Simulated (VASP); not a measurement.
Energy against volume of EuO (rock salt). Calculation: r2SCAN meta-GGA, VASP's PBE PAW potentials (set 64) (plane waves; VASP 6.6.1). Settings: 520 eV cut-off, 9×9×9 Γ-centred mesh, Gaussian smearing of 0.050 eV, potentials Eu_2 O.

The 4f electrons are frozen in the core of the lanthanide potential, so 4f levels, which can set the real gap, and their magnetism are missing.

| V (Å³/atom) | E (eV/atom) |
|---|---|
| 14.576 | -20.10775 |
| 15.027 | -20.11399 |
| 15.478 | -20.10946 |
| 15.929 | -20.09583 |

Question: Fit these four points and predict the energy of the run at 14.125 Å³/atom.

Answer: A cubic in V^(−2/3), the third-order Birch-Murnaghan form, passes through the four points with V0 = 15.05 Å³/atom and B0 = 126 GPa, and gives -20.0888 eV/atom there. The run gave -20.0889 eV/atom, -0.1 meV/atom from the fit; all five points give B0 = 126 GPa.

The compound is EuO in the rock salt structure. It was relaxed first, which changed the volume by -11 %.
